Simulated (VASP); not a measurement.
Method: PBE GGA, VASP's PBE PAW potentials (set 64) (plane waves; VASP).

The input files of a VASP run:

File KPOINTS:
```
Automatic mesh
0
Gamma
8 8 8
0 0 0
```

**POSCAR**
```
ZrO2
1
    0.0000000000     2.5591991727     2.5591991727
    2.5591991727     0.0000000000     2.5591991727
    2.5591991727     2.5591991727     0.0000000000
Zr O
1 2
Direct
  0.0000000000   0.0000000000   0.0000000000
  0.2451156596   0.2548843404   0.2451156596
  0.7500000000   0.7500000000   0.7500000000
```

INCAR:
```
! general
SYSTEM  = ZrO2
PREC    = Accurate
ENCUT   = 600
LREAL   = .False.
LASPH   = .True.

! electronic loop
EDIFF   = 1E-7   ! SCF stop (eV)
NELM    = 100   ! most electronic steps
ALGO    = Normal   ! blocked Davidson
LMAXMIX = 4

! smearing
ISMEAR  = 0   ! Gaussian
SIGMA   = 0.05

! functional
GGA     = PE   ! PBE

! ions
ISIF    = 2

! output
LWAVE   = .False.
LCHARG  = .False.
```

POTCAR, in this order: Zr_sv O (PBE.64 set). Program: vasp_std.

What VASP printed:

File OSZICAR:
```
       N       E                     dE             d eps       ncg     rms          rms(c)
DAV:   1     0.212191211922E+03    0.21219E+03   -0.15836E+04  3040   0.172E+03
DAV:   2    -0.259621409179E+02   -0.23815E+03   -0.23374E+03  3960   0.405E+02
DAV:   3    -0.346796721190E+02   -0.87175E+01   -0.87091E+01  4432   0.807E+01
DAV:   4    -0.349486131080E+02   -0.26894E+00   -0.26888E+00  4408   0.102E+01
DAV:   5    -0.349525366824E+02   -0.39236E-02   -0.39235E-02  4032   0.104E+00    0.241E+01
DAV:   6    -0.286534724219E+02    0.62991E+01   -0.36719E+01  3416   0.469E+01    0.954E+00
DAV:   7    -0.285979626262E+02    0.55510E-01   -0.14553E+00  4232   0.996E+00    0.597E+00
DAV:   8    -0.285682010267E+02    0.29762E-01   -0.17424E-01  4104   0.440E+00    0.458E-01
DAV:   9    -0.285691925082E+02   -0.99148E-03   -0.15075E-02  4256   0.892E-01    0.327E-01
DAV:  10    -0.285703867171E+02   -0.11942E-02   -0.50651E-03  3552   0.721E-01    0.145E-01
DAV:  11    -0.285704089264E+02   -0.22209E-04   -0.17037E-03  4064   0.344E-01    0.137E-01
DAV:  12    -0.285703499400E+02    0.58986E-04   -0.33310E-04  3328   0.145E-01    0.506E-03
DAV:  13    -0.285703516356E+02   -0.16957E-05   -0.13116E-05  4064   0.269E-02    0.304E-03
DAV:  14    -0.285703519877E+02   -0.35203E-06   -0.23321E-06  3832   0.105E-02    0.532E-03
DAV:  15    -0.285703517813E+02    0.20632E-06   -0.25404E-07  3320   0.479E-03    0.666E-04
DAV:  16    -0.285703517666E+02    0.14746E-07   -0.14550E-08  2056   0.107E-03
   1 F= -.28570352E+02 E0= -.28570352E+02  d E =-.335269E-12
```

File OUTCAR:
```
------------------------ aborting loop because EDIFF is reached ----------------------------------------
  FORCE on cell =-STRESS in cart. coord.  units (eV):
  Direction    XX          YY          ZZ          XY          YZ          ZX
  --------------------------------------------------------------------------------------
  Total       -0.0516710     -0.0405536     -0.0516710      0.0000000      0.0000000      0.1528086
  in kB       -2.4695357     -1.9381984     -2.4695357      0.0000000      0.0000000      7.3032501
  external PRESSURE =      -2.2924233 kB  Pullay stress =       0.0000000 kB
  volume of cell :       33.52
      direct lattice vectors                 reciprocal lattice vectors
     0.000000000  2.559199173  2.559199173    -0.195373617  0.195373617  0.195373617
     2.559199173  0.000000000  2.559199173     0.195373617 -0.195373617  0.195373617
     2.559199173  2.559199173  0.000000000     0.195373617  0.195373617 -0.195373617
 POSITION                                       TOTAL-FORCE (eV/Angst)
 -----------------------------------------------------------------------------------
      0.00000      0.00000      0.00000        -0.000000     -0.052511     -0.000000
      1.27960      1.25460      1.27960         0.000000      0.247900      0.000000
      3.83880      3.83880      3.83880        -0.000000     -0.195390     -0.000000
 -----------------------------------------------------------------------------------
    total drift:                               -0.000000     -0.000125     -0.000000
  FREE ENERGIE OF THE ION-ELECTRON SYSTEM (eV)
  ---------------------------------------------------
  free  energy   TOTEN  =       -28.5703517666 eV

  energy  without entropy=      -28.5703517666  energy(sigma->0) =      -28.57035177
```
(Selected blocks of OUTCAR.)

The compound is ZrO2 in the fluorite structure, the high-temperature cubic form, which is unstable at 0 K; the monoclinic form is the stable one. This cell was strained or had an atom moved on purpose.
